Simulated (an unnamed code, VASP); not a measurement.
# Tl2PtC2: VASP beside the unnamed code, part 2 of 3

One calculation is typed for both programs; each brings its own data sets. How far apart do they land? The cell is generated by rule, not measured, and may not be a known phase. The cell is taken from a series of runs on this material, whose earlier steps may have relaxed, scaled, displaced or heated it; both programs get it as it stands.

VASP 6.6.1 and the unnamed code.

So far: The structure; the unnamed code: zone-centre phonons, PBEsol.

### Step 3. VASP: zone-centre phonons, PBEsol

Level of this step: PBEsol; plane waves and PAW (Tl_d, Pt, C); invented cell (VASP).

The same cell, functional, mesh and smearing now go to VASP, with its own data sets.

Lines of VASP's logs that name or quote its potential files are left out.

INCAR reads:

```
SYSTEM = Tl2PtC2
PREC = Accurate
ENCUT = 600
EDIFF = 1E-08
NELM = 120
ISMEAR = 1
SIGMA = 0.15
LREAL = .FALSE.
ALGO = Normal
GGA = PS
NBANDS = 28
LASPH = .TRUE.
LORBIT = 11
LWAVE = .FALSE.
LCHARG = .FALSE.
ISIF = 2
IBRION = 8
GGA_COMPAT = .FALSE.
KPAR = 2
```

POSCAR reads:

```
Tl2PtC2
1.0
    4.9068469888     -0.0000033938      0.0000000000
   -2.4534205553      4.2494558416      0.0000000000
    0.0000000000      0.0000000000      5.2095241648
Tl Pt C
2 1 2
Direct
    0.3333333333      0.6666666667      0.7966088505
    0.6666666667      0.3333333333      0.2033911495
    0.0000000000      0.0000000000      0.0000000000
    0.0000000000      0.0000000000      0.6218403294
    0.0000000000      0.0000000000      0.3781596706
```

KPOINTS reads:

```
Automatic mesh
0
Gamma
10 10 6
0 0 0
```

PAW data sets: Tl_d, Pt and C (PBE family, release 64).

Run with:

```
> mpirun -np 2 vasp_std
```

The program printed:

```text
[banner, memory and clock lines left out]
running    2 mpi-ranks, on    1 nodes
 distrk:  each k-point on    1 cores,    2 groups
 distr:  one band on    1 cores,    1 groups

 POSCAR found type information on POSCAR TlPtC
 POSCAR found :  3 types and       5 ions
|                                                                             |
|               ----> ADVICE to this user running VASP <----                  |
|                                                                             |
|     You enforced a specific xc type in the INCAR file but a different       |
|     [... a line on the potential file left out ...]
|     I HOPE YOU KNOW WHAT YOU ARE DOING!                                     |
|                                                                             |

 LDA part: xc-table for (Slater+PW92), standard interpolation
 POSCAR, INCAR and KPOINTS ok, starting setup
 FFT: planning ... GRIDC
 FFT: planning ... GRID_SOFT
 FFT: planning ... GRID
 WAVECAR not read
 entering main loop
       N       E                     dE             d eps       ncg     rms          rms(c)
DAV:   1     0.262542611246E+03    0.26254E+03   -0.24470E+04  4064   0.162E+03
DAV:   2    -0.187693490195E+02   -0.28131E+03   -0.27241E+03  4484   0.335E+02
DAV:   3    -0.328743128085E+02   -0.14105E+02   -0.13887E+02  4760   0.629E+01
DAV:   4    -0.331511940836E+02   -0.27688E+00   -0.27581E+00  4568   0.917E+00
DAV:   5    -0.331561181281E+02   -0.49240E-02   -0.49227E-02  4660   0.125E+00    0.175E+01
DAV:   6    -0.292758761709E+02    0.38802E+01   -0.15561E+01  5240   0.242E+01    0.828E+00
DAV:   7    -0.290343074200E+02    0.24157E+00   -0.51176E+00  4620   0.127E+01    0.470E+00
DAV:   8    -0.289977638582E+02    0.36544E-01   -0.24185E-01  4276   0.265E+00    0.237E+00
DAV:   9    -0.289830541616E+02    0.14710E-01   -0.49638E-02  4544   0.143E+00    0.270E-01
DAV:  10    -0.289832854675E+02   -0.23131E-03   -0.49440E-03  4400   0.462E-01    0.106E-01
DAV:  11    -0.289835811249E+02   -0.29566E-03   -0.85799E-04  4452   0.180E-01    0.361E-02
DAV:  12    -0.289836737558E+02   -0.92631E-04   -0.22571E-04  4384   0.825E-02    0.126E-02
DAV:  13    -0.289836785575E+02   -0.48017E-05   -0.24529E-05  4492   0.265E-02    0.696E-03
DAV:  14    -0.289836815564E+02   -0.29990E-05   -0.10326E-05  4532   0.140E-02    0.347E-03
DAV:  15    -0.289836818116E+02   -0.25518E-06   -0.23943E-06  4480   0.724E-03    0.786E-04
DAV:  16    -0.289836818468E+02   -0.35208E-07   -0.22470E-07  4376   0.224E-03    0.322E-04
DAV:  17    -0.289836818509E+02   -0.41109E-08   -0.19064E-08  3828   0.698E-04
   1 F= -.28983682E+02 E0= -.28983984E+02  d E =0.907028E-03
 Linear response reoptimize wavefunctions to high precision
DAV:   1    -0.289836818503E+02    0.59799E-09   -0.33883E-09  3504   0.290E-04
DAV:   2    -0.289836818504E+02   -0.65484E-10   -0.47960E-10  2248   0.115E-04
 Linear response DOF=           6
 Linear response progress:
  Degree of freedom:   1/  6
       N       E                     dE             d eps       ncg     rms          rms(c)
RMM:   1    -0.343118275747E+00   -0.34312E+00   -0.22983E-01 30229   0.315E+00
RMM:   2    -0.343431711857E+00   -0.31344E-03   -0.32346E-03 25766   0.371E-01    0.686E-02
RMM:   3    -0.343047435662E+00    0.38428E-03   -0.89210E-05 30096   0.554E-02    0.399E-02
RMM:   4    -0.342682142746E+00    0.36529E-03   -0.33826E-05 30368   0.265E-02    0.870E-03
RMM:   5    -0.342688296646E+00   -0.61539E-05   -0.13196E-06 29963   0.638E-03    0.157E-03
RMM:   6    -0.342686236626E+00    0.20600E-05   -0.62971E-08 31277   0.158E-03    0.425E-04
RMM:   7    -0.342687951905E+00   -0.17153E-05    0.41663E-08 30288   0.539E-04    0.131E-04
RMM:   8    -0.342688441097E+00   -0.48919E-06    0.22818E-08 29699   0.193E-04    0.444E-05
RMM:   9    -0.342688616611E+00   -0.17551E-06    0.22724E-08 31127   0.887E-05    0.138E-05
RMM:  10    -0.342688687769E+00   -0.71159E-07    0.13188E-08 31641   0.414E-05    0.832E-06
RMM:  11    -0.342688729095E+00   -0.41326E-07    0.36984E-09 30769   0.303E-05    0.153E-06
RMM:  12    -0.342688723642E+00    0.54533E-08    0.62521E-09 29286   0.219E-05    0.644E-07
 first order change of Fermi-energy  -0.19961E-05
 force on displaced ion       1 direction 1 :  -2.754   0.000   0.000
 Linear response progress:
  Degree of freedom:   2/  6
       N       E                     dE             d eps       ncg     rms          rms(c)
RMM:   1    -0.345429474871E+00   -0.34543E+00   -0.23419E-01  7001   0.310E+00
RMM:   2    -0.346941143505E+00   -0.15117E-02   -0.30104E-03  6105   0.360E-01    0.563E-02
RMM:   3    -0.347005222172E+00   -0.64079E-04   -0.87221E-05  7011   0.531E-02    0.344E-02
RMM:   4    -0.347008503800E+00   -0.32816E-05   -0.57650E-06  7127   0.132E-02    0.128E-02
RMM:   5    -0.347010773766E+00   -0.22700E-05   -0.13312E-06  7047   0.546E-03    0.236E-03
RMM:   6    -0.347011343679E+00   -0.56991E-06   -0.23927E-07  7122   0.206E-03    0.698E-04
RMM:   7    -0.347012974157E+00   -0.16305E-05   -0.30001E-08  7118   0.720E-04    0.383E-04
RMM:   8    -0.347016470230E+00   -0.34961E-05   -0.41881E-08  6863   0.584E-04    0.932E-05
RMM:   9    -0.347017017036E+00   -0.54681E-06   -0.14076E-08  7153   0.177E-04    0.461E-05
RMM:  10    -0.347016930873E+00    0.86163E-07   -0.10990E-08  6902   0.108E-04    0.122E-05
RMM:  11    -0.347016838588E+00    0.92285E-07   -0.83667E-09  7380   0.395E-05    0.508E-06
RMM:  12    -0.347016827042E+00    0.11546E-07   -0.92996E-09  7258   0.292E-05    0.155E-06
RMM:  13    -0.347016825405E+00    0.16371E-08   -0.43708E-09  6154   0.242E-05    0.623E-07
 first order change of Fermi-energy   0.44409E+00
 force on displaced ion       1 direction 3 :  -0.000   0.000  -0.829
 Linear response progress:
  Degree of freedom:   3/  6
       N       E                     dE             d eps       ncg     rms          rms(c)
RMM:   1    -0.270763823599E+00   -0.27076E+00   -0.30737E-01 16972   0.222E+00
RMM:   2    -0.261191037056E+00    0.95728E-02   -0.12538E-02 14548   0.413E-01    0.194E-01
RMM:   3    -0.260955546529E+00    0.23549E-03   -0.61192E-04 15707   0.997E-02    0.107E-01
RMM:   4    -0.261388447026E+00   -0.43290E-03   -0.70894E-04 15868   0.103E-01    0.200E-02
RMM:   5    -0.261335312470E+00    0.53135E-04   -0.46399E-05 15903   0.272E-02    0.687E-03
RMM:   6    -0.261316041145E+00    0.19271E-04   -0.76938E-06 15681   0.106E-02    0.424E-03
RMM:   7    -0.261265364461E+00    0.50677E-04   -0.14814E-07 15904   0.384E-03    0.918E-04
RMM:   8    -0.261249200730E+00    0.16164E-04   -0.71237E-07 16280   0.159E-03    0.350E-04
RMM:   9    -0.261249925018E+00   -0.72429E-06   -0.31679E-07 16394   0.419E-04    0.204E-04
RMM:  10    -0.261251452877E+00   -0.15279E-05   -0.73379E-08 16521   0.159E-04    0.970E-05
RMM:  11    -0.261252721593E+00   -0.12687E-05   -0.90530E-08 16188   0.126E-04    0.113E-05
RMM:  12    -0.261252804867E+00   -0.83274E-07   -0.45072E-08 17039   0.636E-05    0.149E-05
RMM:  13    -0.261252764944E+00    0.39923E-07   -0.41184E-08 15029   0.365E-05    0.676E-06
RMM:  14    -0.261252702257E+00    0.62687E-07   -0.28148E-08 14617   0.297E-05    0.397E-07
RMM:  15    -0.261252703842E+00   -0.15851E-08   -0.28639E-08 10896   0.232E-05    0.153E-07
 first order change of Fermi-energy   0.47873E-03
 force on displaced ion       3 direction 1 :  -6.355   0.000   0.000
 Linear response progress:
  Degree of freedom:   4/  6
       N       E                     dE             d eps       ncg     rms          rms(c)
RMM:   1    -0.273687065781E+00   -0.27369E+00   -0.29264E-01  7540   0.231E+00
RMM:   2    -0.259379231997E+00    0.14308E-01   -0.13501E-02  6079   0.465E-01    0.154E-01
RMM:   3    -0.259675870886E+00   -0.29664E-03   -0.35669E-04  6562   0.789E-02    0.915E-02
RMM:   4    -0.260017361340E+00   -0.34149E-03   -0.85808E-05  6661   0.409E-02    0.269E-02
RMM:   5    -0.260204078161E+00   -0.18672E-03   -0.10330E-05  6767   0.139E-02    0.510E-03
RMM:   6    -0.260226755562E+00   -0.22677E-04   -0.35349E-06  6622   0.745E-03    0.144E-03
RMM:   7    -0.260231769054E+00   -0.50135E-05   -0.27208E-07  6707   0.199E-03    0.687E-04
RMM:   8    -0.260231244552E+00    0.52450E-06   -0.14552E-08  6803   0.519E-04    0.303E-04
RMM:   9    -0.260230732124E+00    0.51243E-06   -0.42729E-08  6744   0.350E-04    0.630E-05
RMM:  10    -0.260230758824E+00   -0.26700E-07   -0.84173E-08  6967   0.106E-04    0.337E-05
RMM:  11    -0.260230792805E+00   -0.33981E-07   -0.84886E-08  6488   0.856E-05    0.853E-06
RMM:  12    -0.260230806183E+00   -0.13378E-07   -0.86868E-08  6985   0.533E-05    0.299E-06
RMM:  13    -0.260230801235E+00    0.49483E-08   -0.56170E-08  6328   0.419E-05    0.117E-06
 first order change of Fermi-energy  -0.50683E-03
 force on displaced ion       3 direction 3 :  -0.000   0.000 -26.072
 Linear response progress:
  Degree of freedom:   5/  6
       N       E                     dE             d eps       ncg     rms          rms(c)
RMM:   1    -0.119444311619E+00   -0.11944E+00    0.26222E-02 31809   0.132E+00
RMM:   2    -0.115859648263E+00    0.35847E-02   -0.37483E-03 26518   0.247E-01    0.160E-01
RMM:   3    -0.115936976387E+00   -0.77328E-04   -0.43669E-04 28043   0.810E-02    0.882E-02
RMM:   4    -0.116203540187E+00   -0.26656E-03   -0.25237E-04 27343   0.605E-02    0.177E-02
RMM:   5    -0.116120140645E+00    0.83400E-04   -0.10124E-05 28814   0.126E-02    0.399E-03
RMM:   6    -0.116091348385E+00    0.28792E-04   -0.77821E-07 29045   0.301E-03    0.617E-04
RMM:   7    -0.116086365117E+00    0.49833E-05   -0.92968E-08 28802   0.733E-04    0.215E-04
RMM:   8    -0.116087101880E+00   -0.73676E-06   -0.81753E-08 29196   0.344E-04    0.552E-05
RMM:   9    -0.116087122330E+00   -0.20450E-07   -0.92096E-08 29739   0.996E-05    0.287E-05
RMM:  10    -0.116087102866E+00    0.19464E-07    0.11182E-10 29261   0.521E-05    0.102E-05
RMM:  11    -0.116087166483E+00   -0.63617E-07   -0.15708E-09 29092   0.355E-05    0.326E-06
RMM:  12    -0.116087162817E+00    0.36661E-08   -0.10594E-08 26600   0.208E-05    0.129E-06
 first order change of Fermi-energy  -0.43520E-04
 force on displaced ion       4 direction 1 :  -4.464   0.000   0.001
 Linear response progress:
  Degree of freedom:   6/  6
       N       E                     dE             d eps       ncg     rms          rms(c)
RMM:   1    -0.144326655990E+00   -0.14433E+00    0.20120E-01 10054   0.178E+00
RMM:   2    -0.143569292689E+00    0.75736E-03   -0.12022E-02  6433   0.458E-01    0.527E-01
RMM:   3    -0.140131482927E+00    0.34378E-02   -0.14981E-02  6845   0.382E-01    0.281E-01
RMM:   4    -0.140383884718E+00   -0.25240E-03   -0.67544E-04  6582   0.120E-01    0.155E-01
RMM:   5    -0.140799303309E+00   -0.41542E-03   -0.28138E-04  6491   0.692E-02    0.533E-02
RMM:   6    -0.140991955953E+00   -0.19265E-03   -0.33906E-05  6642   0.261E-02    0.900E-03
RMM:   7    -0.140981798177E+00    0.10158E-04   -0.17963E-06  6862   0.668E-03    0.382E-03
RMM:   8    -0.140978055392E+00    0.37428E-05   -0.25554E-07  6715   0.268E-03    0.811E-04
RMM:   9    -0.140975759972E+00    0.22954E-05    0.75741E-08  6843   0.890E-04    0.226E-04
RMM:  10    -0.140976471722E+00   -0.71175E-06   -0.12052E-08  6862   0.254E-04    0.104E-04
RMM:  11    -0.140976411228E+00    0.60494E-07    0.43640E-08  6660   0.163E-04    0.292E-05
RMM:  12    -0.140976562525E+00   -0.15130E-06   -0.34709E-08  6831   0.804E-05    0.170E-05
RMM:  13    -0.140976531395E+00    0.31130E-07   -0.49601E-08  6566   0.506E-05    0.300E-06
RMM:  14    -0.140976540435E+00   -0.90403E-08   -0.35117E-08  6627   0.343E-05    0.201E-06
 first order change of Fermi-energy   0.24794E+00
 force on displaced ion       4 direction 3 :   0.000  -0.000 -80.145
 Linear response finished
```

[end of part 2 of 3]

[Lines on the potential files, build, host, timing and source positions are cut from VASP's logs without a mark.]

[Logs are printed without paths, hosts, clocks, repeated set-up lines and the standing remarks that a program may print on its own settings, such as how far it seeks lower states.]

[Hosts, paths, dates, database ids (printed as entryN), source tags and the programs' standing remarks are cut or masked in the printed files.]

[VASP runs that did not converge can be left out without a line of their own.]
